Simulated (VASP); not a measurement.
Given:

```xyz
6
Lattice="4.5742 0.0000 0.0000 0.0000 4.5742 0.0000 0.0000 0.0000 9.2460" Properties=species:S:1:pos:R:3 pbc="T T T"
Te     4.5742     0.0000     9.2460
Te     2.2871     2.2871     0.0000
Te     2.2871     0.0000     5.8607
Te     4.5742     2.2871     3.3852
La     2.2871     0.0000     2.5300
La     4.5742     2.2871     6.7159
```

The numbers are results of PBE GGA, VASP's PBE PAW potentials (set 64) (plane waves; VASP), not measurements. Numerical set-up: 400 eV cut-off, 5×5×3 Γ-centred mesh, Gaussian smearing of 0.050 eV, potentials Te La.

### Question
Predict the energy per atom (σ→0).

### Answer

The energy per atom (σ→0) comes out as -5.126 eV/atom.

Only differences to runs with the same potentials and settings are physical.

The structure comes from a measured LaTe2 entry (P4/nmm) of the Crystallography Open Database, whose conditions weren't checked. It was relaxed first.
